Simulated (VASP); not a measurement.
# Harmonic vibrations of a molecule: molecules with bromine

PBE, harmonic vibrations, VASP 6.6.1. k mesh: 1 × 1 × 1. Cutoff, mesh and other numerical settings are chosen for each system.

| System | SMILES | Zero-point energy (eV) | Vibrational entropy at 298 K (meV/K) |
|---|---|---|---|
| GeH₂Br₂ | [Br][GeH2][Br] | 0.463 | 0.358 |
| C₂H₄Br₂ | BrCCBr | 1.497 | 0.389 |
| C₂H₅Br | CCBr | 1.743 | 0.198 |
| TlBr | [Br][Tl] | 0.011 | 0.101 |
| CH₂IBr | BrCI | 0.727 | 0.190 |
| CHI₂Br | BrC(I)I | 0.448 | 0.473 |

## Input for CH₂IBr

INCAR.step1:
```
PREC = Accurate ; ENCUT = 400
EDIFF = 1E-8 ; ISMEAR = 0
SIGMA = 0.01 ; ISYM = 0
LREAL = False ; LASPH = True
NELM = 100 ; ALGO = Normal
LWAVE = False ; LCHARG = False
IBRION = 2 ; NSW = 60
ISIF = 2 ; EDIFFG = -0.002
POTIM = 0.5
```

INCAR.step2, as INCAR.step1 but for:
```
- IBRION = 2
- NSW = 60
- ISIF = 2
- EDIFFG = -0.002
- POTIM = 0.5
+ IBRION = 5
+ NFREE = 2
+ POTIM = 0.015
+ NSW = 1
```

KPOINTS:
```
k-points
0
Gamma
  1 1 1
```

POSCAR.step1:
```
H2CIBr
1.0
   13.0000000000      0.0000000000      0.0000000000
    0.0000000000     11.0000000000      0.0000000000
    0.0000000000      0.0000000000     12.0000000000
Br C I H
1 1 1 2
Direct
    0.3766923100      0.4773090900      0.5308750000
    0.5178615400      0.4930181800      0.4861666700
    0.6253076900      0.4147454500      0.5988166700
    0.5355769200      0.5890727300      0.4801916700
    0.5270846200      0.4471636400      0.4068500000
```

Commands (each step's output is kept before the next begins):
```
cat potpaw_PBE.64/Br/POTCAR potpaw_PBE.64/C/POTCAR potpaw_PBE.64/I/POTCAR potpaw_PBE.64/H/POTCAR > POTCAR
cp INCAR.step1 INCAR
cp POSCAR.step1 POSCAR
mpirun -np 4 vasp_gam > vasp.out
cp CONTCAR POSCAR
cp INCAR.step2 INCAR
mpirun -np 4 vasp_gam > vasp.out
```

Timing: 6 timed runs behind this (inputs of 2 to 8 atoms) took 3.2 to 39 min of wall time each (median 28 min), on 4 to 8 MPI ranks of various AMD EPYC and Intel Xeon processors. The hosts were shared, so the times are rough.
